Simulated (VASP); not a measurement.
Calculation: PBE GGA, VASP's PBE PAW potentials (set 64) (plane waves; VASP).

The input files of a VASP run:

File KPOINTS:
```
Automatic mesh
0
gamma
4 4 7
```

**INCAR**
```
SYSTEM = MgF2
PREC = Accurate; ENCUT = 520; LREAL = .FALSE.
LASPH = .TRUE.
EDIFF = 1E-6; NELM = 100; ALGO = Normal
ISMEAR = 0; SIGMA = 0.05
GGA = PE
IBRION = 2; NSW = 60; ISIF = 3
EDIFFG = -0.02
LWAVE = .FALSE.; LCHARG = .FALSE.
```

**POSCAR**
```
MgF2
1
    4.6780374889     0.0000000000     0.0000000000
    0.0000000000     4.6780374889     0.0000000000
    0.0000000000     0.0000000000     3.0904684324
Mg F
2 4
Direct
  0.0000000000   0.0000000000   1.0000000000
  0.5000000000   0.5000000000   0.5000000000
  0.3028104556   0.3028104556   1.0000000000
  0.8028104556   0.1971895444   0.5000000000
  0.1971895444   0.8028104556   0.5000000000
  0.6971895444   0.6971895444   0.0000000000
```

POTCAR, in this order: Mg F (PBE.64 set). Program: vasp_std.

Problem. Predict the energy per atom (σ→0) and band gap (on the k-mesh).

Solution. 
energy per atom (σ→0): -5.257 eV/atom
band gap (on the k-mesh): 6.85 eV

**OSZICAR**
```
...
   1 F= -.31542466E+02 E0= -.31542466E+02  d E =-.315425E+02
       N       E                     dE             d eps       ncg     rms          rms(c)
DAV:   1    -0.315428290868E+02   -0.36339E-03   -0.15480E-01   960   0.365E+00    0.129E-01
DAV:   2    -0.315429524053E+02   -0.12332E-03   -0.32429E-03  1068   0.486E-01    0.669E-02
DAV:   3    -0.315428802585E+02    0.72147E-04   -0.45553E-05  1100   0.816E-02    0.280E-02
DAV:   4    -0.315428663182E+02    0.13940E-04   -0.30980E-05  1092   0.608E-02    0.428E-03
DAV:   5    -0.315428667599E+02   -0.44171E-06   -0.45418E-06   976   0.188E-02
   2 F= -.31542867E+02 E0= -.31542867E+02  d E =-.401159E-03
```

The compound is MgF2 in the rutile structure. This run relaxes it. Symmetry was kept, so distortions that lower it aren't found. The start is the result of an earlier pass.
